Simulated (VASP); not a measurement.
# TaTc (P4/mmm) in VASP: further runs

Runs on TaTc. Level: PBEsol. Tasks: single point, relaxation of volume and atoms at fixed shape.

All numbers are computed with VASP 6.6.1; they aren't measurements. Logs are shortened: lines on timing, memory, paths and dates and some standing lists are left out, and cuts for length are marked.

**1. The cell of the first run**

It takes space group P4/mmm (No. 123, tetragonal). The conventional cell has a = 2.823 Å, b = 2.823 Å, c = 3.992 Å, α = 90.00°, β = 90.00°, γ = 90.00°. Within 3.7 Å of Ta (site symmetry 4/mmm) lie 4 Ta at 2.82 Å and 8 Tc at 2.82 Å. Within 3.7 Å of Tc (site symmetry 4/mmm) lie 8 Ta at 2.82 Å and 4 Tc at 2.82 Å.

**2. Single point, PBEsol**

The input, INCAR:

```
PREC = Accurate ; ENCUT = 520
EDIFF = 1E-7 ; ISMEAR = -1
SIGMA = 0.05 ; LREAL = False
LASPH = True ; NELM = 100
ALGO = Normal ; ISIF = 2
LWAVE = False ; LCHARG = False
GGA = PS ; NBANDS = 32
```

The input, KPOINTS:

```
regular mesh
0
Gamma
  5 5 5
```

The input, POSCAR:

```
TaTc
1.0
    3.9923490874      0.0000000000      0.0000000000
    0.0000000000      3.9923490874      0.0000000000
    0.0000000000      0.0000000000      3.9923490874
Ta Tc
2 2
Direct
    0.0000000000      0.0000000000      0.0000000000
    0.0000000000      0.5000000000      0.5000000000
    0.5000000000      0.0000000000      0.5000000000
    0.5000000000      0.5000000000      0.0000000000
```

Potentials or basis: VASP PAW PBE potentials, release 64 (Ta_pv, Tc_pv).

Run with:

```bash
$ cat potpaw_PBE.64/Ta_pv/POTCAR potpaw_PBE.64/Tc_pv/POTCAR > POTCAR
$ mpirun -np 1 vasp_std > vasp.out
```

OUTCAR:

```text
PREC = Accurate
   ENCUT = 520
   EDIFF = 1E-7
   ISMEAR = -1
   LREAL = False
   LASPH = True
   NELM = 100
   ISIF = 2
   GGA = PS

 ion  position               nearest neighbor table
   1  0.000  0.000  0.000-   2 2.82   3 2.82   4 2.82   2 2.82   3 2.82   2 2.82   4 2.82   2 2.82
                             3 2.82   4 2.82   3 2.82   4 2.82
   2  0.000  0.500  0.500-   1 2.82   3 2.82   4 2.82   1 2.82   4 2.82   1 2.82   3 2.82   1 2.82
                             3 2.82   4 2.82   4 2.82   3 2.82
   3  0.500  0.000  0.500-   1 2.82   2 2.82   4 2.82   1 2.82   4 2.82   2 2.82   4 2.82   4 2.82
                             1 2.82   2 2.82   1 2.82   2 2.82
   4  0.500  0.500  0.000-   1 2.82   2 2.82   3 2.82   2 2.82   3 2.82   1 2.82   3 2.82   3 2.82
                             1 2.82   2 2.82   2 2.82   1 2.82

  LATTYP: Found a simple cubic cell.
 ALAT       =     3.9923490874

  Lattice vectors:

 A1 = (   3.9923490874,   0.0000000000,   0.0000000000)
 A2 = (   0.0000000000,   3.9923490874,   0.0000000000)
 A3 = (   0.0000000000,   0.0000000000,   3.9923490874)

Analysis of symmetry for initial positions (statically):
=====================================================================
 Subroutine PRICEL returns following result:

  LATTYP: Found a simple tetragonal cell.
 ALAT       =     2.8230171126
 C/A-ratio  =     1.4142135624

  Lattice vectors:

 A1 = (   0.0000000000,   1.9961745437,  -1.9961745437)
 A2 = (   0.0000000000,   1.9961745437,   1.9961745437)
 A3 = (   3.9923490874,   0.0000000000,   0.0000000000)

   2 primitive cells build up your supercell.

 Routine SETGRP: Setting up the symmetry group for a
 simple cubic supercell.

 Subroutine GETGRP returns: Found 16 space group operations
 (whereof 16 operations were pure point group operations)
 out of a pool of 48 trial point group operations.

The static configuration has the point symmetry D_4h.

Analysis of symmetry for dynamics (positions and initial velocities):
=====================================================================
 Subroutine PRICEL returns following result:

  LATTYP: Found a simple tetragonal cell.
 ALAT       =     2.8230171126
 C/A-ratio  =     1.4142135624

  Lattice vectors:

 A1 = (   0.0000000000,   1.9961745437,  -1.9961745437)
 A2 = (   0.0000000000,   1.9961745437,   1.9961745437)
 A3 = (   3.9923490874,   0.0000000000,   0.0000000000)

   2 primitive cells build up your supercell.

 Routine SETGRP: Setting up the symmetry group for a
 simple cubic supercell.

 Subroutine GETGRP returns: Found 16 space group operations
 (whereof 16 operations were pure point group operations)
 out of a pool of 48 trial point group operations.

The dynamic configuration has the point symmetry D_4h.

 Subroutine INISYM returns: Found 16 space group operations
 (whereof 16 operations are pure point group operations),
 and found     2 'primitive' translations

----------------------------------------------------------------------------------------

                                     Primitive cell

  volume of cell :      31.8167

  direct lattice vectors                    reciprocal lattice vectors
     0.000000000  1.996174544 -1.996174544     0.000000000  0.250479098 -0.250479098
     0.000000000  1.996174544  1.996174544     0.000000000  0.250479098  0.250479098
     3.992349087  0.000000000  0.000000000     0.250479098  0.000000000  0.000000000

  length of vectors
     2.823017113  2.823017113  3.992349087     0.354230938  0.354230938  0.250479098

  position of ions in fractional coordinates (direct lattice)
     0.000000000  0.000000000  0.000000000
     0.500000000  0.500000000  0.500000000

  ion indices of the primitive-cell ions
   primitive index   ion index
                 1           1
                 2           3

----------------------------------------------------------------------------------------

 KPOINTS: regular mesh

Automatic generation of k-mesh.
 Grid dimensions read from file:
 generate k-points for:    5    5    5

 Generating k-lattice:

  Cartesian coordinates                     Fractional coordinates (reciprocal lattice)
     0.050095820  0.000000000  0.000000000     0.200000000  0.000000000  0.000000000
     0.000000000  0.050095820  0.000000000     0.000000000  0.200000000  0.000000000
     0.000000000  0.000000000  0.050095820     0.000000000  0.000000000  0.200000000

  Length of vectors
     0.050095820  0.050095820  0.050095820

  Shift w.r.t. Gamma in fractional coordinates (k-lattice)
     0.000000000  0.000000000  0.000000000

 Subroutine IBZKPT returns following result:
 ===========================================

 Found     18 irreducible k-points:

 Following reciprocal coordinates:
            Coordinates               Weight
  0.000000  0.000000  0.000000      1.000000
  0.200000  0.000000  0.000000      2.000000
  0.000000  0.200000  0.000000      4.000000
  0.400000  0.000000  0.000000      2.000000
  0.000000  0.400000  0.000000      4.000000
  0.200000  0.200000  0.000000      8.000000
[... 10 lines left out ...]
  0.200000  0.400000  0.400000      8.000000
  0.400000  0.400000  0.400000      8.000000
   k-points           NKPTS =     18   k-points in BZ     NKDIM =     18   number of bands    NBANDS=     32
   number of dos      NEDOS =    301   number of ions     NIONS =      4
   total plane-waves  NPLWV =  27000
   dimension x,y,z NGX =    30 NGY =   30 NGZ =   30
   dimension x,y,z NGXF=    60 NGYF=   60 NGZF=   60
   ions per type =               2   2
   NGX,Y,Z   is equivalent  to a cutoff of  12.49, 12.49, 12.49 a.u.
   NGXF,Y,Z  is equivalent  to a cutoff of  24.98, 24.98, 24.98 a.u.
 SYSTEM =  unknown system
   PREC   = accura    normal or accurate (medium, high low for compatibility)
   ISTART =      0    job   : 0-new  1-cont  2-samecut
   ICHARG =      2    charge: 1-file 2-atom 10-const
   ISPIN  =      1    spin polarized calculation?
   LNONCOLLINEAR =      F non collinear calculations
   LSORBIT =      F    spin-orbit coupling
   LASPH  =      T    aspherical Exc in radial PAW
   ENCUT  =  520.0 eV  38.22 Ry    6.18 a.u.   7.42  7.42  7.42*2*pi/ulx,y,z
   NELM   =    100;   NELMIN=  2; NELMDL= -5     # of ELM steps
   EDIFF  = 0.1E-06   stopping-criterion for ELM
   LREAL  =      F    real-space projection
   EDIFFG = 0.1E-05   stopping-criterion for IOM
   NSW    =      0    number of steps for IOM
   IBRION =     -1    ionic relax: 0-MD 1-quasi-New 2-CG
   NFREE  =      0    steps in history (QN), initial steepest desc. (CG)
   ISIF   =      2    stress and relaxation
   ISYM   =      2    0-nonsym 1-usesym 2-fastsym
   POTIM  = 0.5000    time-step for ionic-motion
   TEBEG  =    0.0;   TEEND  =   0.0 temperature during run
   PSTRESS=    0.0 pullay stress
   NELECT =      48.0000    total number of electrons
   NUPDOWN=      -1.0000    fix difference up-down
   EMIN   =  10.00;   EMAX   =-10.00  energy-range for DOS
   EFERMI =   0.00;   METHOD = LEGACY
   ISMEAR =    -1;   SIGMA  =   0.05  broadening in eV -4-tet -1-fermi 0-gaus
   EFERMI_NEDOS =   21; number of points for ismear=-14 and -15
   IALGO  =     38    algorithm
   IMIX   =      4    mixing-type and parameters
     AMIX     =   0.40;   BMIX     =  1.00
     AMIX_MAG =   1.60;   BMIX_MAG =  1.00
  volume/ion in A,a.u.               =      15.91       107.35
  Fermi-wavevector in a.u.,A,eV,Ry     =   1.490253  2.816170 30.216562  2.220855
  Thomas-Fermi vector in A             =   2.603059
   LORBIT       =      0    0 simple, 1 ext, 2 COOP (PROOUT), +10 PAW based schemes
   GGA     = PS    functional components
   LHFCALC =     F    Hartree Fock is set to
   AEXX    =    0.0000 exact exchange contribution
   IVDW    =     0    specifies the selected vdW correction
   LEPSILON=     F    determine dielectric tensor
   LRPA    =     F    only Hartree local field effects (RPA)
 non-spin polarized calculation
  energy-cutoff  :      520.00
  volume of cell :       63.63
 maximum number of plane-waves:      1743
 NGX is ok and might be reduce to    30
   NGX = 15   NGY = 15   NGZ = 15

 number of electron      48.0000003 magnetization

 Free energy of the ion-electron system (eV)
  ---------------------------------------------------
  ext. energy  EPLUGINS =         0.00000000
  ---------------------------------------------------
  free energy    TOTEN  =       -47.20722283 eV

  energy without entropy =      -47.17308139  energy(sigma->0) =      -47.19015211

 E-fermi :   8.8562     XC(G=0): -13.3497

 val. band max:        8.8280034259   @ k =   0.0000   0.4000   0.0000
 cond. band min:       8.8718748896   @ k =   0.2000   0.4000   0.4000
 fundamental gap:      0.0438714638
 Fermi energy:         8.8562481157

 k-point     1 :       0.0000    0.0000    0.0000
  band No.  band energies     occupation
      1     -29.7634      2.00000
      2     -29.7634      2.00000
      3     -29.6593      2.00000
      4     -29.4855      2.00000
      5     -29.3051      2.00000
      6     -29.3051      2.00000
[... 24 lines left out ...]
     31      14.2174      0.00000
     32      14.4248      0.00000

 k-point     2 :       0.2000    0.0000    0.0000
  band No.  band energies     occupation
      1     -29.7556      2.00000
      2     -29.7556      2.00000
      3     -29.6428      2.00000
      4     -29.4903      2.00000
      5     -29.3023      2.00000
      6     -29.3023      2.00000
[... 24 lines left out ...]
     31      13.5775      0.00000
     32      13.5775      0.00000
[... 523 lines left out ...]
     31      12.9479      0.00000
     32      13.5117      0.00000

 k-point    18 :       0.4000    0.4000    0.4000
  band No.  band energies     occupation
      1     -29.8317      2.00000
      2     -29.7913      2.00000
      3     -29.6011      2.00000
      4     -29.5909      2.00000
      5     -29.2993      2.00000
      6     -29.2554      2.00000
[... 24 lines left out ...]
     31      13.1649      0.00000
     32      14.1154      0.00000

------------------------ aborting loop because EDIFF is reached ----------------------------------------

  FORCE on cell =-STRESS in cart. coord.  units (eV):
  Direction    XX          YY          ZZ          XY          YZ          ZX
  --------------------------------------------------------------------------------------
  -------------------------------------------------------------------------------------
  Total       -3.9247538      1.8399523      1.8399523      0.0000000     -0.0000000      0.0000000
  in kB      -98.8183233     46.3267262     46.3267262      0.0000000     -0.0000000      0.0000000
  external PRESSURE =      -2.0549569 kB  Pullay stress =       0.0000000 kB

 VOLUME and BASIS-vectors are now :
 -----------------------------------------------------------------------------
  energy-cutoff  :      520.00
  volume of cell :       63.63
      direct lattice vectors                 reciprocal lattice vectors
     3.992349087  0.000000000  0.000000000     0.250479098  0.000000000  0.000000000
     0.000000000  3.992349087  0.000000000     0.000000000  0.250479098  0.000000000
     0.000000000  0.000000000  3.992349087     0.000000000  0.000000000  0.250479098

 POSITION                                       TOTAL-FORCE (eV/Angst)
 -----------------------------------------------------------------------------------
      0.00000      0.00000      0.00000        -0.000000     -0.000000      0.000000
      0.00000      1.99617      1.99617        -0.000000     -0.000000      0.000000
      1.99617      0.00000      1.99617         0.000000     -0.000000     -0.000000
      1.99617      1.99617      0.00000         0.000000      0.000000      0.000000
 -----------------------------------------------------------------------------------
    total drift:                                0.000000      0.000000     -0.000000

  FREE ENERGIE OF THE ION-ELECTRON SYSTEM (eV)
  ---------------------------------------------------
  free  energy   TOTEN  =       -47.2072228310 eV

  energy  without entropy=      -47.1730813865  energy(sigma->0) =      -47.19015211
```

Wall time 16 s (1 thread of Intel Xeon 6975P-C (Granite Rapids), shared host); peak memory 0.18 GiB.

Results:

```yaml
Free_energy: -47.2072 eV
Pressure: -0.2 GPa
Band_gap_on_the_k_mesh: zero (bands 24 and 25 overlap by 2.66 eV)
```

Levels at points of the mesh, in eV from the Fermi level:
```tsv
k point	band 21	band 22	band 23	band 24	band 25	band 26	band 27	band 28
(0.00, 0.00, 0.00)	-0.80	-0.50	1.51	2.29	3.27	3.49	3.72	3.72
```

Caveat: the PAW data sets were made with another functional, which shifts forces and pressure a little; spin-orbit coupling is left out, which moves the levels of the heavy elements.

**3. Relaxation of volume and atoms at fixed shape, PBEsol**

This run uses another cell than the first one, of 16.06 Å³/atom.

The input, INCAR:

```
PREC = Accurate
ENCUT = 600
EDIFF = 1E-7
ISMEAR = -1
SIGMA = 0.05
LREAL = False
LASPH = True
NELM = 100
ALGO = Normal
ISIF = 8
LWAVE = False
LCHARG = False
GGA = PS
IBRION = 2
NSW = 80
EDIFFG = -0.03
```

KPOINTS is that of step 2.

The input, POSCAR:

```
TaTc
1.0
    4.0050000000      0.0000000000      0.0000000000
    0.0000000000      4.0050000000      0.0000000000
    0.0000000000      0.0000000000      4.0050000000
Ta Tc
2 2
Direct
    0.0000000000      0.0000000000      0.0000000000
    0.0000000000      0.5000000000      0.5000000000
    0.5000000000      0.0000000000      0.5000000000
    0.5000000000      0.5000000000      0.0000000000
```

Potentials or basis: VASP PAW PBE potentials, release 64 (Ta_pv, Tc_pv).

Run with:

```bash
$ cat potpaw_PBE.64/Ta_pv/POTCAR potpaw_PBE.64/Tc_pv/POTCAR > POTCAR
$ mpirun -np 1 vasp_std > vasp.out
```

OUTCAR:

```text
PREC = Accurate
   ENCUT = 600
   EDIFF = 1E-7
   ISMEAR = -1
   LREAL = False
   LASPH = True
   NELM = 100
   ISIF = 8
   GGA = PS
   IBRION = 2
   NSW = 80
   EDIFFG = -0.03

 ion  position               nearest neighbor table
   1  0.000  0.000  0.000-   2 2.83   3 2.83   4 2.83   2 2.83   3 2.83   2 2.83   4 2.83   2 2.83
                             3 2.83   4 2.83   3 2.83   4 2.83
   2  0.000  0.500  0.500-   1 2.83   3 2.83   4 2.83   1 2.83   4 2.83   1 2.83   3 2.83   1 2.83
                             3 2.83   4 2.83   4 2.83   3 2.83
   3  0.500  0.000  0.500-   1 2.83   2 2.83   4 2.83   1 2.83   4 2.83   2 2.83   4 2.83   4 2.83
                             1 2.83   2 2.83   1 2.83   2 2.83
   4  0.500  0.500  0.000-   1 2.83   2 2.83   3 2.83   2 2.83   3 2.83   1 2.83   3 2.83   3 2.83
                             1 2.83   2 2.83   2 2.83   1 2.83

  LATTYP: Found a simple cubic cell.
 ALAT       =     4.0050000000

  Lattice vectors:

[... 201 lines left out ...]
  -------------------------------------------------------------------------------------
  Total       -4.8390281      0.9194933      0.9194933      0.0000000      0.0000000      0.0000000
  in kB     -120.6871864     22.9325095     22.9325095      0.0000000      0.0000000      0.0000000
  external PRESSURE =     -24.9407225 kB  Pullay stress =       0.0000000 kB
[... 63 lines left out ...]
--------------------------------------- Ionic step        3  -------------------------------------------

 number of electron      47.9999991 magnetization

 Free energy of the ion-electron system (eV)
  ---------------------------------------------------
  ext. energy  EPLUGINS =         0.00000000
  ---------------------------------------------------
  free energy    TOTEN  =       -47.20842851 eV

  energy without entropy =      -47.17433982  energy(sigma->0) =      -47.19138416

 E-fermi :   8.8616     XC(G=0): -13.3521

 val. band max:        8.8339342631   @ k =   0.0000   0.4000   0.0000
 cond. band min:       8.8769800348   @ k =   0.2000   0.4000   0.4000
 fundamental gap:      0.0430457717
 Fermi energy:         8.8616101652

 k-point     1 :       0.0000    0.0000    0.0000
  band No.  band energies     occupation
      1     -29.7582      2.00000
      2     -29.7582      2.00000
      3     -29.6541      2.00000
      4     -29.4798      2.00000
      5     -29.2992      2.00000
      6     -29.2992      2.00000
[... 578 lines left out ...]
  FREE ENERGIE OF THE ION-ELECTRON SYSTEM (eV)
  ---------------------------------------------------
  free  energy   TOTEN  =       -47.2084285096 eV

  energy  without entropy=      -47.1743398159  energy(sigma->0) =      -47.19138416

 reached required accuracy - stopping structural energy minimisation
```

CONTCAR:

```text
TaTc
   1.00000000000000
     3.9917493154768469    0.0000000000000000    0.0000000000000000
     0.0000000000000000    3.9917493154768469    0.0000000000000000
     0.0000000000000000    0.0000000000000000    3.9917493154768469
  Ta              Tc
     2     2
Direct
     0.0000000000000000    0.0000000000000000    0.0000000000000000
     0.0000000000000000    0.5000000000000000    0.5000000000000000
     0.5000000000000000    0.0000000000000000    0.5000000000000000
     0.5000000000000000    0.5000000000000000    0.0000000000000000

  0.00000000E+00  0.00000000E+00  0.00000000E+00
  0.00000000E+00  0.00000000E+00  0.00000000E+00
  0.00000000E+00  0.00000000E+00  0.00000000E+00
  0.00000000E+00  0.00000000E+00  0.00000000E+00
```

Run time: 32 s. Hardware: 1 thread of Intel Xeon 6975P-C (Granite Rapids), shared host; peak memory 0.2 GiB.

Results:

```
Free energy                           : -47.2084 eV
Relaxed volume                        : 15.90 Å³/atom
Relaxed cell                          : a = 3.992 Å, b = 3.992 Å, c = 3.992 Å, α = 90.00°, β = 90.00°, γ = 90.00°
Space group after relaxing (to 0.1 Å) : P4/mmm (No. 123)
Energy gained by relaxing             : 1.3 meV/atom
Ionic steps                           : 3
Pressure after relaxing               : 0.0 GPa
Band gap on the k mesh                : zero (bands 24 and 25 overlap by 2.66 eV)
```

Step by step:
```csv
step,energy change (eV),largest force (eV/Å),pressure (GPa),volume (Å³)
1,0.0000,0.0000,-2.49,64.24
2,0.0308,0.0000,7.10,61.94
3,-0.0050,0.0000,-0.02,63.60
```

Final structure:
```
Ta Tc
1.0
     3.99175    0.00000    0.00000
     0.00000    3.99175    0.00000
     0.00000    0.00000    3.99175
Ta Tc
2 2
Cartesian
  0.0000 0.0000 0.0000
  0.0000 1.9959 1.9959
  1.9959 0.0000 1.9959
  1.9959 1.9959 0.0000
```

Levels at points of the mesh, in eV from the Fermi level:
```tsv
k point	band 21	band 22	band 23	band 24	band 25	band 26	band 27	band 28
(0.00, 0.00, 0.00)	-0.80	-0.50	1.51	2.29	3.27	3.50	3.72	3.72
```

Caveat: the PAW data sets were made with another functional, which shifts forces and pressure a little; spin-orbit coupling is left out, which moves the levels of the heavy elements.
